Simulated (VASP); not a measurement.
```xyz
4
Lattice="4.9106 0.0000 0.0000 0.0000 4.9106 0.0000 0.0000 0.0000 4.9106" Properties=species:S:1:pos:R:3 pbc="T T T"
Y      0.0000     0.0000     0.0000
Ho     0.0000     2.4553     2.4553
Ho     2.4553     0.0000     2.4553
Ho     2.4553     2.4553     0.0000
```

Calculation: PBEsol GGA, VASP's PBE PAW potentials (set 64) (plane waves; VASP). Run with 400 eV cut-off, 7×7×7 Γ-centred mesh, tetrahedra with Blöchl corrections, potentials Y_sv Ho_3.

The 4f electrons are frozen in the core of the lanthanide potential, so 4f levels and their magnetism are missing.

Tabulate the total density of states (states/eV per cell), up to about the Fermi level, against energy (eV; zero at the valence-band maximum or, without a gap, the Fermi level).

(E (eV), DOS (states/eV)): (-9.92, 0.00); (-9.73, 0.00); (-9.46, 0.00); (-9.28, 0.00); (-9.00, 0.00); (-8.82, 0.00); (-8.54, 0.00); (-8.36, 0.00); (-8.08, 0.00); (-7.90, 0.00); (-7.63, 0.00); (-7.44, 0.00); (-7.17, 0.00); (-6.98, 0.00); (-6.71, 0.00); (-6.53, 0.00); (-6.25, 0.00); (-6.07, 0.00); (-5.79, 0.00); (-5.61, 0.00); (-5.42, 0.00); (-5.15, 0.08); (-4.97, 0.24); (-4.69, 0.32); (-4.51, 0.42); (-4.23, 0.51); (-4.05, 0.58); (-3.77, 0.70); (-3.59, 1.11); (-3.31, 1.05); (-3.13, 1.05); (-2.86, 0.98); (-2.67, 1.48); (-2.40, 1.38); (-2.21, 2.75); (-1.94, 4.12); (-1.76, 3.36); (-1.48, 3.93); (-1.30, 3.79); (-1.02, 4.06); (-0.84, 4.89); (-0.66, 2.77); (-0.38, 6.11); (-0.20, 6.73); (0.08, 5.40)
Within 2 eV below the Fermi level the largest weight inside VASP's projection spheres is Ho d, then Ho p.

The structure comes from a computed database's YHo3 entry (Pm-3m); how it stands against other phases isn't given here. It was relaxed first, which changed the volume by -7 %.
